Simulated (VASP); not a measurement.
MnAs (NiAs type): the cohesive energy from VASP (plane waves, PAW) at several levels of theory. Atoms are spin-polarised in a large box without symmetry, with the spin fixed by Hund's rule, and may not be in the lowest state of each functional; no zero-point energy is added.

| level | cohesive energy (eV/atom) |
|---|---|
| PW91 | 3.77 |
| PBE-D3(BJ) | 4.05 |

The cell of the PW91 run:

```xyz
4
Lattice="1.8170 -3.1471 0.0000 1.8170 3.1471 0.0000 0.0000 0.0000 5.4675" Properties=species:S:1:pos:R:3 pbc="T T T"
Mn     0.0000     0.0000     2.7338
Mn     0.0000     0.0000     0.0000
As     1.8170     1.0490     1.3669
As     1.8170    -1.0490     4.1006
```
Starting moments (μB, in the order of the record's atoms Mn Mn As As): 2.8 2.8 -0.1 -0.1.

Only levels that ran to the end are used. Left out are those held back, those with too coarse a band path, GW runs whose mesh misses a band edge, hybrids' fits of cells that aren't cubic and levels without matching references; a question may draw on a part of the rest.
